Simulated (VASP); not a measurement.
# CoGe (P2_13) in VASP: a series of runs

Runs on CoGe. Level: PBEsol. Tasks: single point.

Program: VASP 6.6.1. These are calculated values, not measurements. Logs are shortened: lines on timing, memory, paths and dates and some standing lists are left out, and cuts for length are marked.

## 1. The cell of the first run

Symmetry: P2_13, No. 198, cubic system. Conventional cell: a = 4.496 Å, b = 4.496 Å, c = 4.496 Å, α = 90.00°, β = 90.00°, γ = 90.00°. Within 3.1 Å of Co (site symmetry 3) lie 7 Ge at 2.34 to 2.50 Å and 6 Co at 2.76 Å. Within 3.1 Å of Ge (site symmetry 3) lie 7 Co at 2.34 to 2.50 Å and 6 Ge at 2.79 Å.

## 2. Single point, PBEsol

The input, INCAR:

```
SYSTEM = CoGe
PREC     = Accurate       ! precision mode
ENCUT    = 520            ! plane-wave cutoff, eV
EDIFF    = 1E-6           ! SCF threshold, eV
ISMEAR   = 0              ! smearing method
SIGMA    = 0.05           ! smearing width, eV
LREAL    = .False.        ! projectors in reciprocal space
LASPH    = .True.         ! aspherical terms in the spheres
NELM     = 100            ! most SCF steps
ALGO     = Normal         ! electronic algorithm
ISIF     = 2              ! what is computed and relaxed
LWAVE    = .False.        ! write WAVECAR
LCHARG   = .True.         ! write CHGCAR
GGA      = PS             ! functional
LELF     = .True.         ! ELF
LVHAR    = .True.       
NBANDS   = 56             ! bands
```

The input, KPOINTS:

```
regular mesh
0
Gamma
  8 8 8
  0 0 0
```

The input, POSCAR:

```
CoGe
1.0
    4.4957483149      0.0000000000      0.0000000000
    0.0000000000      4.4957483149      0.0000000000
    0.0000000000      0.0000000000      4.4957483149
Co Ge
4 4
Direct
    0.1414104979      0.1414104979      0.1414104979
    0.6414104979      0.3585895021      0.8585895021
    0.8585895021      0.6414104979      0.3585895021
    0.3585895021      0.8585895021      0.6414104979
    0.8410740335      0.8410740335      0.8410740335
    0.3410740335      0.6589259665      0.1589259665
    0.1589259665      0.3410740335      0.6589259665
    0.6589259665      0.1589259665      0.3410740335
```

Potentials or basis: VASP PAW PBE potentials, release 64 (Co, Ge_d).

Launch:

```console
$ cat potpaw_PBE.64/Co/POTCAR potpaw_PBE.64/Ge_d/POTCAR > POTCAR
$ mpirun -np 1 vasp_std > vasp.out
```

OUTCAR:

```text
SYSTEM = CoGe
   PREC = Accurate
   ENCUT = 520
   EDIFF = 1E-6
   ISMEAR = 0
   LREAL = .False.
   LASPH = .True.
   NELM = 100
   ISIF = 2
   GGA = PS

 ion  position               nearest neighbor table
   1  0.141  0.141  0.141-   5 2.34   6 2.35   7 2.35   8 2.35   6 2.50   7 2.50   8 2.50   3 2.76
                             4 2.76   2 2.76   4 2.76   3 2.76   2 2.76
   2  0.641  0.359  0.859-   6 2.34   5 2.35   7 2.35   8 2.35   7 2.50   8 2.50   5 2.50   1 2.76
                             3 2.76   3 2.76   4 2.76   4 2.76   1 2.76
   3  0.859  0.641  0.359-   7 2.34   6 2.35   5 2.35   8 2.35   8 2.50   5 2.50   6 2.50   1 2.76
                             2 2.76   2 2.76   1 2.76   4 2.76   4 2.76
   4  0.359  0.859  0.641-   8 2.34   6 2.35   7 2.35   5 2.35   6 2.50   7 2.50   5 2.50   1 2.76
                             1 2.76   2 2.76   2 2.76   3 2.76   3 2.76
   5  0.841  0.841  0.841-   1 2.34   2 2.35   3 2.35   4 2.35   2 2.50   3 2.50   4 2.50   6 2.79
                             7 2.79   8 2.79   8 2.79   7 2.79   6 2.79
   6  0.341  0.659  0.159-   2 2.34   1 2.35   3 2.35   4 2.35   3 2.50   4 2.50   1 2.50   8 2.79
                             5 2.79   7 2.79   7 2.79   8 2.79   5 2.79
   7  0.159  0.341  0.659-   3 2.34   2 2.35   1 2.35   4 2.35   4 2.50   1 2.50   2 2.50   8 2.79
                             5 2.79   6 2.79   5 2.79   6 2.79   8 2.79
   8  0.659  0.159  0.341-   4 2.34   2 2.35   3 2.35   1 2.35   2 2.50   3 2.50   1 2.50   7 2.79
                             5 2.79   5 2.79   6 2.79   6 2.79   7 2.79

  LATTYP: Found a simple cubic cell.
 ALAT       =     4.4957483149

  Lattice vectors:

 A1 = (   4.4957483149,   0.0000000000,   0.0000000000)
 A2 = (   0.0000000000,   4.4957483149,   0.0000000000)
 A3 = (   0.0000000000,   0.0000000000,   4.4957483149)

Analysis of symmetry for initial positions (statically):
=====================================================================
 Subroutine PRICEL returns:
 Original cell was already a primitive cell.

 Routine SETGRP: Setting up the symmetry group for a
 simple cubic supercell.

 Subroutine GETGRP returns: Found 12 space group operations
 (whereof  3 operations were pure point group operations)
 out of a pool of 48 trial point group operations.

The static configuration has the point symmetry C_3 .
 The point group associated with its full space group is T   .

Analysis of symmetry for dynamics (positions and initial velocities):
=====================================================================
 Subroutine PRICEL returns:
 Original cell was already a primitive cell.

 Routine SETGRP: Setting up the symmetry group for a
 simple cubic supercell.

 Subroutine GETGRP returns: Found 12 space group operations
 (whereof  3 operations were pure point group operations)
 out of a pool of 48 trial point group operations.

The dynamic configuration has the point symmetry C_3 .
 The point group associated with its full space group is T   .

 Subroutine INISYM returns: Found 12 space group operations
 (whereof  3 operations are pure point group operations),
 and found     1 'primitive' translations

----------------------------------------------------------------------------------------

                                     Primitive cell

  volume of cell :      90.8670

  direct lattice vectors                    reciprocal lattice vectors
     4.495748315  0.000000000  0.000000000     0.222432381  0.000000000  0.000000000
     0.000000000  4.495748315  0.000000000     0.000000000  0.222432381  0.000000000
     0.000000000  0.000000000  4.495748315     0.000000000  0.000000000  0.222432381

  length of vectors
     4.495748315  4.495748315  4.495748315     0.222432381  0.222432381  0.222432381

  position of ions in fractional coordinates (direct lattice)
     0.141410498  0.141410498  0.141410498
     0.641410498  0.358589502  0.858589502
     0.858589502  0.641410498  0.358589502
     0.358589502  0.858589502  0.641410498
     0.841074033  0.841074033  0.841074033
     0.341074033  0.658925967  0.158925967
     0.158925967  0.341074033  0.658925967
     0.658925967  0.158925967  0.341074033

  ion indices of the primitive-cell ions
   primitive index   ion index
                 1           1
                 2           2
                 3           3
                 4           4
                 5           5
                 6           6
                 7           7
                 8           8

----------------------------------------------------------------------------------------

 KPOINTS: regular mesh

Automatic generation of k-mesh.
 Grid dimensions read from file:
 generate k-points for:    8    8    8

 Generating k-lattice:

  Cartesian coordinates                     Fractional coordinates (reciprocal lattice)
     0.027804048  0.000000000  0.000000000     0.125000000  0.000000000  0.000000000
     0.000000000  0.027804048  0.000000000     0.000000000  0.125000000  0.000000000
     0.000000000  0.000000000  0.027804048     0.000000000  0.000000000  0.125000000

  Length of vectors
     0.027804048  0.027804048  0.027804048

  Shift w.r.t. Gamma in fractional coordinates (k-lattice)
     0.000000000  0.000000000  0.000000000

 Subroutine IBZKPT returns following result:
 ===========================================

 Found     45 irreducible k-points:

 Following reciprocal coordinates:
            Coordinates               Weight
  0.000000  0.000000  0.000000      1.000000
  0.125000  0.000000  0.000000      6.000000
  0.250000  0.000000  0.000000      6.000000
  0.375000  0.000000  0.000000      6.000000
  0.500000  0.000000  0.000000      3.000000
  0.125000  0.125000  0.000000     12.000000
[... 16 lines left out ...]
  0.250000  0.125000  0.125000     24.000000
  0.375000  0.125000  0.125000     24.000000
 [... further k-points ...]
   k-points           NKPTS =     45   k-points in BZ     NKDIM =     45   number of bands    NBANDS=     56
   number of dos      NEDOS =    301   number of ions     NIONS =      8
   total plane-waves  NPLWV =  46656
   dimension x,y,z NGX =    36 NGY =   36 NGZ =   36
   dimension x,y,z NGXF=    72 NGYF=   72 NGZF=   72
   ions per type =               4   4
   NGX,Y,Z   is equivalent  to a cutoff of  13.31, 13.31, 13.31 a.u.
   NGXF,Y,Z  is equivalent  to a cutoff of  26.62, 26.62, 26.62 a.u.
 SYSTEM =  CoGe
   PREC   = accura    normal or accurate (medium, high low for compatibility)
   ISTART =      0    job   : 0-new  1-cont  2-samecut
   ICHARG =      2    charge: 1-file 2-atom 10-const
   ISPIN  =      1    spin polarized calculation?
   LNONCOLLINEAR =      F non collinear calculations
   LSORBIT =      F    spin-orbit coupling
   LASPH  =      T    aspherical Exc in radial PAW
   ENCUT  =  520.0 eV  38.22 Ry    6.18 a.u.   8.36  8.36  8.36*2*pi/ulx,y,z
   NELM   =    100;   NELMIN=  2; NELMDL= -5     # of ELM steps
   EDIFF  = 0.1E-05   stopping-criterion for ELM
   LREAL  =      F    real-space projection
   EDIFFG = 0.1E-04   stopping-criterion for IOM
   NSW    =      0    number of steps for IOM
   IBRION =     -1    ionic relax: 0-MD 1-quasi-New 2-CG
   NFREE  =      0    steps in history (QN), initial steepest desc. (CG)
   ISIF   =      2    stress and relaxation
   ISYM   =      2    0-nonsym 1-usesym 2-fastsym
   POTIM  = 0.5000    time-step for ionic-motion
   TEBEG  =    0.0;   TEEND  =   0.0 temperature during run
   PSTRESS=    0.0 pullay stress
   NELECT =      92.0000    total number of electrons
   NUPDOWN=      -1.0000    fix difference up-down
   EMIN   =  10.00;   EMAX   =-10.00  energy-range for DOS
   EFERMI =   0.00;   METHOD = LEGACY
   ISMEAR =     0;   SIGMA  =   0.05  broadening in eV -4-tet -1-fermi 0-gaus
   EFERMI_NEDOS =   21; number of points for ismear=-14 and -15
   IALGO  =     38    algorithm
   IMIX   =      4    mixing-type and parameters
     AMIX     =   0.40;   BMIX     =  1.00
     AMIX_MAG =   1.60;   BMIX_MAG =  1.00
  volume/ion in A,a.u.               =      11.36        76.65
  Fermi-wavevector in a.u.,A,eV,Ry     =   1.643875  3.106473 36.767363  2.702325
  Thomas-Fermi vector in A             =   2.733936
   LORBIT       =      0    0 simple, 1 ext, 2 COOP (PROOUT), +10 PAW based schemes
   GGA     = PS    functional components
   LHFCALC =     F    Hartree Fock is set to
   AEXX    =    0.0000 exact exchange contribution
   IVDW    =     0    specifies the selected vdW correction
   LEPSILON=     F    determine dielectric tensor
   LRPA    =     F    only Hartree local field effects (RPA)
 non-spin polarized calculation
 Gauss-broadening in eV      SIGMA  =   0.05
  energy-cutoff  :      520.00
  volume of cell :       90.87
 maximum number of plane-waves:      2469
 NGX is ok and might be reduce to    36
   NGX = 17   NGY = 17   NGZ = 17

 number of electron      92.0000043 magnetization

 Free energy of the ion-electron system (eV)
  ---------------------------------------------------
  ext. energy  EPLUGINS =         0.00000000
  ---------------------------------------------------
  free energy    TOTEN  =       -52.99260042 eV

  energy without entropy =      -52.99047036  energy(sigma->0) =      -52.99153539

 E-fermi :  11.3068     XC(G=0): -13.7690

 val. band max:       11.3047088200   @ k =   0.1250   0.1250   0.1250
 cond. band min:      11.3092674629   @ k =   0.5000   0.5000   0.0000
 fundamental gap:      0.0045586429
 Fermi energy:        11.3067599826

 k-point     1 :       0.0000    0.0000    0.0000
  band No.  band energies     occupation
      1     -13.4908      2.00000
      2     -13.4908      2.00000
      3     -13.4908      2.00000
      4     -13.4426      2.00000
      5     -13.4426      2.00000
      6     -13.4426      2.00000
[... 48 lines left out ...]
     55      15.0217      0.00000
     56      16.4032      0.00000

 k-point     2 :       0.1250    0.0000    0.0000
  band No.  band energies     occupation
      1     -13.4930      2.00000
      2     -13.4896      2.00000
      3     -13.4894      2.00000
      4     -13.4438      2.00000
      5     -13.4413      2.00000
      6     -13.4398      2.00000
[... 1291 lines left out ...]
  band No.  band energies     occupation
      1     -13.4924      2.00000
      2     -13.4869      2.00000
      3     -13.4793      2.00000
      4     -13.4602      2.00000
      5     -13.4409      2.00000
      6     -13.4309      2.00000
[... 48 lines left out ...]
     55      16.5508      0.00000
     56      17.0115      0.00000

 [... further k-points ...]

------------------------ aborting loop because EDIFF is reached ----------------------------------------

  FORCE on cell =-STRESS in cart. coord.  units (eV):
  Direction    XX          YY          ZZ          XY          YZ          ZX
  --------------------------------------------------------------------------------------
  -------------------------------------------------------------------------------------
  Total        5.8577762      5.8577762      5.8577762     -0.0000000     -0.0000000      0.0000000
  in kB      103.2850321    103.2850321    103.2850321     -0.0000000     -0.0000000      0.0000000
  external PRESSURE =     103.2850321 kB  Pullay stress =       0.0000000 kB

 VOLUME and BASIS-vectors are now :
 -----------------------------------------------------------------------------
  energy-cutoff  :      520.00
  volume of cell :       90.87
      direct lattice vectors                 reciprocal lattice vectors
     4.495748315  0.000000000  0.000000000     0.222432381  0.000000000  0.000000000
     0.000000000  4.495748315  0.000000000     0.000000000  0.222432381  0.000000000
     0.000000000  0.000000000  4.495748315     0.000000000  0.000000000  0.222432381

 POSITION                                       TOTAL-FORCE (eV/Angst)
 -----------------------------------------------------------------------------------
      0.63575      0.63575      0.63575         0.009311      0.009311      0.009311
      2.88362      1.61213      3.86000         0.009311     -0.009311     -0.009311
      3.86000      2.88362      1.61213        -0.009311      0.009311     -0.009311
      1.61213      3.86000      2.88362        -0.009311     -0.009311      0.009311
      3.78126      3.78126      3.78126        -0.002239     -0.002239     -0.002239
      1.53338      2.96237      0.71449        -0.002239      0.002239      0.002239
      0.71449      1.53338      2.96237         0.002239     -0.002239      0.002239
      2.96237      0.71449      1.53338         0.002239      0.002239     -0.002239
 -----------------------------------------------------------------------------------
    total drift:                                0.000001     -0.000000     -0.000000

  FREE ENERGIE OF THE ION-ELECTRON SYSTEM (eV)
  ---------------------------------------------------
  free  energy   TOTEN  =       -52.9926004240 eV

  energy  without entropy=      -52.9904703610  energy(sigma->0) =      -52.99153539
```

Run time: 2.2 min. Hardware: 1 thread of Intel Xeon 6975P-C (Granite Rapids), shared host; peak memory 0.31 GiB.

Results:

```yaml
Free_energy: -52.9926 eV
Pressure: 10.3 GPa
Largest_force: 0.016 eV/Å
Band_gap_on_the_k_mesh: zero (bands 46 and 47 overlap by 0.24 eV)
```

Forces on the atoms (eV/Å):
```
Co   0.009  0.009  0.009
Co   0.009 -0.009 -0.009
Co  -0.009  0.009 -0.009
Co  -0.009 -0.009  0.009
Ge  -0.002 -0.002 -0.002
Ge  -0.002  0.002  0.002
Ge   0.002 -0.002  0.002
Ge   0.002  0.002 -0.002
```

Levels at points of the mesh, in eV from the Fermi level:
```csv
k point,band 43,band 44,band 45,band 46,band 47,band 48,band 49,band 50
"(0.00, 0.00, 0.00)",-0.72,-0.72,-0.03,-0.03,-0.03,2.06,2.06,2.06
"(0.50, 0.00, 0.00)",-0.59,-0.59,-0.42,-0.42,1.05,1.05,1.17,1.17
"(0.50, 0.50, 0.00)",-0.91,-0.91,0.00,0.00,0.45,0.45,1.70,1.70
"(0.50, 0.50, 0.50)",-1.07,-1.07,-0.23,-0.23,-0.23,-0.23,4.99,4.99
```

Caveat: the cell stands under pressure; the PAW data sets were made with another functional, which shifts forces and pressure a little; the run has no spin polarisation.

## 3. Single point, PBEsol

This run uses another cell than the first one, of 11.61 Å³/atom.

The input, INCAR:

```
  PREC = Accurate
  ENCUT = 520
  EDIFF = 1E-6
  ISMEAR = 0
  SIGMA = 0.05
  LREAL = F
  LASPH = T
  NELM = 60
  ALGO = Normal
  ISIF = 2
  LWAVE = F
  LCHARG = T
  GGA = PS
  LELF = T
  LVHAR = T
  NBANDS = 56
```

The input, KPOINTS:

```
regular mesh
0
Gamma
  8 8 8
```

The input, POSCAR:

```
CoGe
1.0
    4.5291983168      0.0000000000      0.0000000000
    0.0000000000      4.5291983168      0.0000000000
    0.0000000000      0.0000000000      4.5291983168
Co Ge
4 4
Direct
    0.1402116697      0.1402116697      0.1402116697
    0.6402116697      0.3597883303      0.8597883303
    0.8597883303      0.6402116697      0.3597883303
    0.3597883303      0.8597883303      0.6402116697
    0.8406955424      0.8406955424      0.8406955424
    0.3406955424      0.6593044576      0.1593044576
    0.1593044576      0.3406955424      0.6593044576
    0.6593044576      0.1593044576      0.3406955424
```

Potentials or basis: VASP PAW PBE potentials, release 64 (Co, Ge_d).

Launch:

```console
$ cat potpaw_PBE.64/Co/POTCAR potpaw_PBE.64/Ge_d/POTCAR > POTCAR
$ mpirun -np 1 vasp_std > vasp.out
```

Wall time 2.3 min (1 thread of Intel Xeon 6975P-C (Granite Rapids), shared host); peak memory 0.31 GiB.

The run converged. Its results:

| Quantity | Value |
| --- | --- |
| Free energy | -53.0909 eV |
| Pressure | 5.2 GPa |
| Largest force | 0.008 eV/Å |
| Band gap on the k mesh | zero (bands 46 and 47 overlap by 0.23 eV) |

Forces on the atoms (eV/Å):
```
Co   0.005  0.005  0.005
Co   0.005 -0.005 -0.005
Co  -0.005  0.005 -0.005
Co  -0.005 -0.005  0.005
Ge  -0.004 -0.004 -0.004
Ge  -0.004  0.004  0.004
Ge   0.004 -0.004  0.004
Ge   0.004  0.004 -0.004
```

Levels at points of the mesh, in eV from the Fermi level:
```tsv
k point	band 42	band 43	band 44	band 45	band 46	band 47	band 48	band 49	band 50	band 51
(0.00, 0.00, 0.00)	-0.77	-0.70	-0.70	-0.03	-0.03	-0.03	1.99	1.99	1.99	2.95
(0.50, 0.00, 0.00)	-0.92	-0.58	-0.58	-0.41	-0.41	1.02	1.02	1.11	1.11	3.93
(0.50, 0.50, 0.00)	-1.37	-0.88	-0.88	0.01	0.01	0.42	0.42	1.63	1.63	2.34
(0.50, 0.50, 0.50)	-1.03	-1.03	-1.03	-0.22	-0.22	-0.22	-0.22	4.84	4.84	4.84
```

Caveat: the cell stands under pressure; the PAW data sets were made with another functional, which shifts forces and pressure a little; the run has no spin polarisation. Spin polarisation is off, so any magnetic state and its effect on volume and gap are missing.

(Continued in part 2 of 2.)
